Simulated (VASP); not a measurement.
These are optB88-vdW, VASP's PBE PAW potentials (set 64) (plane waves; VASP 6.6.1) values and carry that method's errors.

Input for VASP

File POSCAR:
```
NbN
1.0
  0.0000000000   2.2123124231   2.2123124231
  2.2123124231   0.0000000000   2.2123124231
  2.2123124231   2.2123124231   0.0000000000
Nb N
1 1
Cart
  0.0000000000   0.0000000000   0.0000000000
  2.2123124231   2.2123124231   2.2123124231
```

KPOINTS:
```
Automatic mesh
0
Gamma
13 13 13
0 0 0
```

### INCAR
```
SYSTEM  =  NbN
PREC  =  Accurate; ENCUT  =  520; LREAL  =  F
LASPH  =  T
EDIFF  =  1E-6; NELM  =  100; ALGO  =  Normal
LMAXMIX  =  4
ISMEAR  =  1; SIGMA  =  0.1
GGA  =  BO; LUSE_VDW  =  T; AGGAC  =  0.0
PARAM1  =  0.1833333333; PARAM2  =  0.22
IBRION  =  2; NSW  =  60; ISIF  =  3
EDIFFG  =  -0.01
LWAVE  =  F; LCHARG  =  F
```

POTCAR, in this order: Nb_sv N (PBE.64 set). Program: vasp_std.

The resulting files:

### OSZICAR
```
       N       E                     dE             d eps       ncg     rms          rms(c)
DAV:   1     0.178956683650E+03    0.17896E+03   -0.10575E+04  2192   0.146E+03
DAV:   2    -0.926384661951E+01   -0.18822E+03   -0.18199E+03  2560   0.505E+02
DAV:   3    -0.195665993562E+02   -0.10303E+02   -0.99721E+01  3173   0.992E+01
DAV:   4    -0.200866004138E+02   -0.52000E+00   -0.51601E+00  3145   0.221E+01
DAV:   5    -0.201040956818E+02   -0.17495E-01   -0.17486E-01  3269   0.332E+00    0.129E+01
DAV:   6    -0.165776127866E+02    0.35265E+01   -0.17468E+01  3432   0.393E+01    0.468E+00
DAV:   7    -0.164049316128E+02    0.17268E+00   -0.10468E+00  3299   0.114E+01    0.270E+00
DAV:   8    -0.163958278319E+02    0.91038E-02   -0.18796E-01  3106   0.489E+00    0.101E+00
DAV:   9    -0.163907846309E+02    0.50432E-02   -0.31570E-02  3121   0.201E+00    0.414E-01
DAV:  10    -0.163912292402E+02   -0.44461E-03   -0.17976E-03  3204   0.543E-01    0.183E-01
DAV:  11    -0.163910866529E+02    0.14259E-03   -0.87509E-04  2812   0.316E-01    0.455E-02
DAV:  12    -0.163910841249E+02    0.25281E-05   -0.47304E-05  2907   0.820E-02    0.606E-03
DAV:  13    -0.163910841827E+02   -0.57858E-07   -0.16112E-06  2186   0.191E-02
   1 F= -.16391084E+02 E0= -.16391232E+02  d E =-.163911E+02
       N       E                     dE             d eps       ncg     rms          rms(c)
DAV:   1    -0.163913338358E+02   -0.24971E-03   -0.95813E-03  2284   0.144E+00    0.130E-01
DAV:   2    -0.163910980679E+02    0.23577E-03   -0.68622E-04  2725   0.380E-01    0.488E-02
DAV:   3    -0.163910499582E+02    0.48110E-04   -0.27240E-04  3849   0.172E-01    0.208E-02
DAV:   4    -0.163910549577E+02   -0.49995E-05   -0.70164E-06  2990   0.253E-02    0.126E-02
DAV:   5    -0.163910593393E+02   -0.43816E-05   -0.52929E-06  3127   0.132E-02    0.541E-03
DAV:   6    -0.163910609990E+02   -0.16596E-05   -0.19459E-06  2246   0.137E-02    0.131E-03
DAV:   7    -0.163910611034E+02   -0.10440E-06   -0.30422E-07  1177   0.607E-03
   2 F= -.16391061E+02 E0= -.16391208E+02  d E =0.230794E-04
       N       E                     dE             d eps       ncg     rms          rms(c)
DAV:   1    -0.163912410008E+02   -0.18000E-03   -0.53841E-03  2309   0.108E+00    0.975E-02
DAV:   2    -0.163911112965E+02    0.12970E-03   -0.38722E-04  2765   0.285E-01    0.368E-02
DAV:   3    -0.163910835391E+02    0.27757E-04   -0.14826E-04  3874   0.126E-01    0.149E-02
DAV:   4    -0.163910852848E+02   -0.17457E-05   -0.42637E-06  2744   0.194E-02    0.920E-03
DAV:   5    -0.163910864742E+02   -0.11894E-05   -0.27844E-06  2502   0.954E-03    0.449E-03
DAV:   6    -0.163910866889E+02   -0.21469E-06   -0.12365E-06  1832   0.113E-02
   3 F= -.16391087E+02 E0= -.16391235E+02  d E =-.250613E-05
```

OUTCAR:
```
------------------------ aborting loop because EDIFF is reached ----------------------------------------
  FORCE on cell =-STRESS in cart. coord.  units (eV):
  Direction    XX          YY          ZZ          XY          YZ          ZX
  --------------------------------------------------------------------------------------
  Total        0.0013074      0.0013074      0.0013074      0.0000000      0.0000000     -0.0000000
  in kB        0.0967601      0.0967601      0.0967601      0.0000000      0.0000000     -0.0000000
  external PRESSURE =       0.0967601 kB  Pullay stress =       0.0000000 kB
  volume of cell :       21.65
      direct lattice vectors                 reciprocal lattice vectors
     0.000000000  2.212038934  2.212038934    -0.226035805  0.226035805  0.226035805
     2.212038934 -0.000000000  2.212038934     0.226035805 -0.226035805  0.226035805
     2.212038934  2.212038934 -0.000000000     0.226035805  0.226035805 -0.226035805
  FREE ENERGIE OF THE ION-ELECTRON SYSTEM (eV)
  ---------------------------------------------------
  free  energy   TOTEN  =       -16.3910866889 eV

  energy  without entropy=      -16.3915302070  energy(sigma->0) =      -16.39123453

 reached required accuracy - stopping structural energy minimisation
```
(Selected blocks of OUTCAR.)

CONTCAR:
```
NbN
   1.00000000000000
     0.0000000000000000    2.2120389337708453    2.2120389337708453
     2.2120389337708453   -0.0000000000000000    2.2120389337708453
     2.2120389337708453    2.2120389337708453   -0.0000000000000000
  Nb              N
     1     1
Direct
     0.0000000000000000    0.0000000000000000    0.0000000000000000
     0.5000000000000000    0.5000000000000000    0.5000000000000000
```

### OUTCAR
```
 val. band max:       13.5843227543   @ k =  -0.3077   0.0769   0.0000

 cond. band min:      13.6255922736   @ k =   0.3077   0.0000   0.0000


 Fermi energy:        13.5958030617

 k-point     1 :       0.0000    0.0000    0.0000
  band No.  band energies     occupation
      1     -42.9167      2.00000
      2     -18.5904      2.00000
      3     -18.5904      2.00000
      4     -18.5904      2.00000
      5      -3.8362      2.00000
      6      10.2830      2.00000
      7      10.2830      2.00000
      8      10.2830      2.00000
      9      11.6138      2.00000
     10      11.6138      2.00000
     11      11.6138      2.00000
     12      13.4492      2.05830
     13      13.4492      2.05830

 k-point     2 :       0.0769    0.0000    0.0000
  band No.  band energies     occupation
      1     -42.9098      2.00000
      2     -18.6500      2.00000
      3     -18.5954      2.00000
      4     -18.5954      2.00000
      5      -3.7142      2.00000
      6       9.6372      2.00000
      7       9.7867      2.00000
      8       9.7867      2.00000
      9      11.8184      2.00000
     10      11.8184      2.00000
     11      11.9535      2.00000
     12      14.0159     -0.00000
     13      14.0159     -0.00000

 k-point     3 :       0.1538    0.0000    0.0000
  band No.  band energies     occupation
      1     -42.8905      2.00000
      2     -18.8118      2.00000
      3     -18.6093      2.00000
      4     -18.6093      2.00000
      5      -3.3712      2.00000
      6       8.4568      2.00000
      7       8.9037      2.00000
      8       8.9037      2.00000
      9      12.2640      2.00000
     10      12.2640      2.00000
     11      12.4261      2.00000
     12      15.2511     -0.00000
     13      15.2511     -0.00000

 k-point     4 :       0.2308    0.0000    0.0000
  band No.  band energies     occupation
      1     -42.8633      2.00000
      2     -19.0327      2.00000
      3     -18.6286      2.00000
...
```

The compound is NbN in the rock salt structure, the cubic δ form, which competes with hexagonal ones. This run relaxes it. Symmetry was kept, so distortions that lower it aren't found. The start is the result of an earlier pass. VASP warned that the highest band is occupied, so more bands are needed.
